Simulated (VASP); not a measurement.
Computed with PBE GGA + U (Dudarev), VASP's PBE PAW potentials (set 64) (plane waves; VASP).

VASP input:

**INCAR**
```
LDAUU = 6.0 0
LMAXMIX = 4   # l cut-off of mixed one-centre charges
SIGMA = 0.1   # width (eV)
LORBIT = 11
LREAL = .False.   # projection in real space or not
NELM = 100   # most electronic steps
LDAUL = 2 -1
ISPIN = 2   # spin-polarised
LDAUJ = 0 0
ENCUT = 400
LCHARG = .False.
LWAVE = .False.
LDAU = .True.
ALGO = Normal   # blocked Davidson
SYSTEM = FeO
PREC = Accurate
ISMEAR = -1
ISIF = 2   # forces and stress, cell fixed
GGA = PE   # PBE
EDIFF = 1E-6   # SCF stop (eV)
LDAUTYPE = 2   # Dudarev
LASPH = .True.   # aspherical one-centre terms
```

### POSCAR
```
FeO
1
    0.0000000000     2.1312150000     2.1312150000
    2.1312150000     0.0000000000     2.1312150000
    2.1312150000     2.1312150000     0.0000000000
Fe O
1 1
Direct
  0.0000000000   0.0000000000   0.0000000000
  0.5000000000   0.5000000000   0.5000000000
```

**KPOINTS**
```
Automatic mesh
0
Gamma
18 18 18
0 0 0
```

POTCAR, in this order: Fe O (PBE.64 set). Program: vasp_std. The INCAR's line for the spin-polarised start is left out here.

The run wrote:

### OUTCAR
```
 ion  position               nearest neighbor table
   1  0.000  0.000  0.000-   2 2.13   2 2.13   2 2.13   2 2.13   2 2.13   2 2.13
   2  0.500  0.500  0.500-   1 2.13   1 2.13   1 2.13   1 2.13   1 2.13   1 2.13
  LATTYP: Found a face centered cubic cell.
 ALAT       =     4.2624300000
 Subroutine PRICEL returns:
 Original cell was already a primitive cell.
 Subroutine GETGRP returns: Found 48 space group operations
The static configuration has the point symmetry O_h .
The dynamic configuration has the point symmetry O_h .
The overall configuration has the point symmetry O_h .
 Subroutine INISYM returns: Found 48 space group operations
 Subroutine IBZKPT returns following result:
 Found    195 irreducible k-points:

 Following reciprocal coordinates:
            Coordinates               Weight
  0.000000  0.000000  0.000000      1.000000
  0.055556  0.000000  0.000000      8.000000
  0.111111  0.000000  0.000000      8.000000
  0.166667  0.000000  0.000000      8.000000
  0.222222  0.000000  0.000000      8.000000
  0.277778  0.000000  0.000000      8.000000
  0.333333  0.000000  0.000000      8.000000
  0.388889  0.000000  0.000000      8.000000
  0.444444  0.000000  0.000000      8.000000
  0.500000  0.000000  0.000000      4.000000
  0.055556  0.055556  0.000000      6.000000
  0.111111  0.055556  0.000000     24.000000
  0.166667  0.055556  0.000000     24.000000
  0.222222  0.055556  0.000000     24.000000
  0.277778  0.055556  0.000000     24.000000
  0.333333  0.055556  0.000000     24.000000
  0.388889  0.055556  0.000000     24.000000
  0.444444  0.055556  0.000000     24.000000
  0.500000  0.055556  0.000000     24.000000
 -0.444444  0.055556  0.000000     24.000000
 -0.388889  0.055556  0.000000     24.000000
 -0.333333  0.055556  0.000000     24.000000
 -0.277778  0.055556  0.000000     24.000000
...
```

**OSZICAR**
```
       N       E                     dE             d eps       ncg     rms          rms(c)
DAV:   1     0.682001080051E+02    0.68200E+02   -0.65905E+03 10825   0.110E+03
DAV:   2    -0.101974166961E+02   -0.78398E+02   -0.69002E+02 10791   0.228E+02
DAV:   3    -0.146185609323E+02   -0.44211E+01   -0.43660E+01 11635   0.659E+01
DAV:   4    -0.146546356134E+02   -0.36075E-01   -0.36063E-01 11125   0.584E+00
DAV:   5    -0.146549479703E+02   -0.31236E-03   -0.31235E-03 11457   0.547E-01    0.182E+01
DAV:   6    -0.122225560507E+02    0.24324E+01   -0.19667E+01 13564   0.864E+01    0.256E+01
DAV:   7    -0.121350535952E+02    0.87502E-01   -0.15202E+00 11587   0.290E+01    0.128E+01
DAV:   8    -0.121273876121E+02    0.76660E-02   -0.21541E-01 12806   0.574E+00    0.706E+00
DAV:   9    -0.121174249133E+02    0.99627E-02   -0.20081E-02 11274   0.204E+00    0.855E-01
DAV:  10    -0.121174136350E+02    0.11278E-04   -0.84596E-03 13741   0.138E+00    0.128E-01
DAV:  11    -0.121176192527E+02   -0.20562E-03   -0.49734E-04 11494   0.267E-01    0.736E-02
DAV:  12    -0.121176866739E+02   -0.67421E-04   -0.29679E-05 11903   0.933E-02    0.385E-02
DAV:  13    -0.121177118263E+02   -0.25152E-04   -0.16832E-05 12021   0.521E-02    0.110E-02
DAV:  14    -0.121177133893E+02   -0.15630E-05   -0.29169E-06  9271   0.222E-02    0.506E-03
DAV:  15    -0.121177136688E+02   -0.27951E-06   -0.26824E-07  5380   0.591E-03
   1 F= -.12117714E+02 E0= -.12097682E+02  d E =-.400624E-01  mag=     4.0041
```

**OUTCAR**
```
------------------------ aborting loop because EDIFF is reached ----------------------------------------
  FORCE on cell =-STRESS in cart. coord.  units (eV):
  Direction    XX          YY          ZZ          XY          YZ          ZX
  --------------------------------------------------------------------------------------
  Total       -0.0370396     -0.0370396     -0.0370396     -0.0000000      0.0000000      0.0000000
  in kB       -3.0652463     -3.0652463     -3.0652463     -0.0000000      0.0000000      0.0000000
  external PRESSURE =      -3.0652463 kB  Pullay stress =       0.0000000 kB
  volume of cell :       19.36
      direct lattice vectors                 reciprocal lattice vectors
     0.000000000  2.131215000  2.131215000    -0.234607958  0.234607958  0.234607958
     2.131215000  0.000000000  2.131215000     0.234607958 -0.234607958  0.234607958
     2.131215000  2.131215000  0.000000000     0.234607958  0.234607958 -0.234607958
 POSITION                                       TOTAL-FORCE (eV/Angst)
 -----------------------------------------------------------------------------------
      0.00000      0.00000      0.00000         0.000000      0.000000      0.000000
      2.13122      2.13122      2.13122        -0.000000     -0.000000     -0.000000
 -----------------------------------------------------------------------------------
    total drift:                                0.000000      0.000000      0.000000
  FREE ENERGIE OF THE ION-ELECTRON SYSTEM (eV)
  ---------------------------------------------------
  free  energy   TOTEN  =       -12.1177136688 eV

  energy  without entropy=      -12.0776512851  energy(sigma->0) =      -12.09768248

 total charge

# of ion       s       p       d       tot
------------------------------------------
    1        0.304   0.393   6.111   6.809
    2        1.577   3.500   0.000   5.077
--------------------------------------------------
tot          1.881   3.893   6.111  11.886

 magnetization (x)

# of ion       s       p       d       tot
------------------------------------------
    1        0.026   0.020   3.860   3.906
    2        0.019   0.151   0.000   0.170
--------------------------------------------------
tot          0.045   0.171   3.860   4.076
```
(Selected blocks of OUTCAR.)

At this cut-off the stress carries a Pulay error, which pulls relaxed volumes low. The run has a spin-polarised start. Other spin orders were not tried in this run.

The structure comes from a computed database's FeO entry; how it stands against other phases isn't given here. The cell was not relaxed at this level. The run is one of a series of settings (LDAU = .TRUE., LDAUJ = 0 0, LDAUL = 2 -1, LDAUTYPE = 2, LDAUU = 6.0 0 against the base run), some of them coarse on purpose. This run ended as a ferromagnetic metal with full cubic symmetry kept, whereas FeO's ground state is an antiferromagnetic insulator. A gapless solution with U can be a metastable orbital state, so the energy here isn't that of the ground state.
